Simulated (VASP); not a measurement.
Level of theory: MS2 meta-GGA, VASP's PBE PAW potentials (set 64) (plane waves; VASP).

A VASP calculation is set up with these files.

**INCAR**
```
ISMEAR=-5   # tetrahedra, Bloechl
LWAVE=.FALSE.
ALGO=Normal
ENCUT=520
LREAL=.FALSE.   # projection in real space or not
NEDOS=601
LASPH=.TRUE.
LORBIT=11   # lm-projected
SYSTEM=TiN
EDIFF=1E-7
NELM=100
ISIF=2   # forces and stress, cell fixed
PREC=Accurate
LMIXTAU=.TRUE.
LCHARG=.FALSE.
METAGGA=MS2
LMAXMIX=4   # l cut-off of mixed one-centre charges
```

File KPOINTS:
```
Automatic
0
gamma
 17 17 17
0 0 0
```

**KPOINTS_OPT**
```
k-points along high-symmetry lines
10
Line-mode
Reciprocal
  0.000000   0.000000   0.000000 ! GAMMA
  0.500000   0.000000   0.500000 ! X

  0.500000   0.000000   0.500000 ! X
  0.625000   0.250000   0.625000 ! U

  0.375000   0.375000   0.750000 ! K
  0.000000   0.000000   0.000000 ! GAMMA

  0.000000   0.000000   0.000000 ! GAMMA
  0.500000   0.500000   0.500000 ! L

  0.500000   0.500000   0.500000 ! L
  0.500000   0.250000   0.750000 ! W

  0.500000   0.250000   0.750000 ! W
  0.500000   0.000000   0.500000 ! X
```

File POSCAR:
```
TiN
1
   -0.0000000000     2.1165079100     2.1165079100
    2.1165079100    -0.0000000000     2.1165079100
    2.1165079100     2.1165079100    -0.0000000000
Ti N
1 1
Direct
  0.0000000000   0.0000000000   0.0000000000
  0.5000000000   0.5000000000   0.5000000000
```

POTCAR, in this order: Ti_sv N (PBE.64 set). Program: vasp_std.

For a metal the tetrahedron method with Blöchl corrections gives inexact stress and forces.

Problem. What does the run give for the energy per atom (σ→0), band gap (over mesh and band path)?

Solution. 
```json
{
 "energy per atom (σ→0)": "-13311 meV/atom",
 "band gap (over mesh and band path)": "none (metal, semimetal or under 0.01 eV)"
}
```

**OSZICAR**
```
...
DAV:  25    -0.266216811603E+02    0.79456E-06   -0.55196E-08  2012   0.291E-03    0.159E-03
DAV:  26    -0.266216803337E+02    0.82662E-06   -0.15726E-08  2020   0.192E-03    0.109E-03
DAV:  27    -0.266216791235E+02    0.12102E-05   -0.15673E-08  1992   0.159E-03    0.512E-04
DAV:  28    -0.266216784684E+02    0.65517E-06   -0.47805E-09  2004   0.101E-03    0.148E-04
DAV:  29    -0.266216781174E+02    0.35098E-06   -0.62297E-09  1996   0.107E-03    0.847E-05
DAV:  30    -0.266216780517E+02    0.65653E-07   -0.19500E-09  2004   0.583E-04
   1 F= -.26621678E+02 E0= -.26621678E+02  d E =0.000000E+00
       N       E                     dE             ncg
```

The compound is TiN in the rock salt structure. It was relaxed first. The electron count is odd and the run is not spin-polarised, which forces a metal.
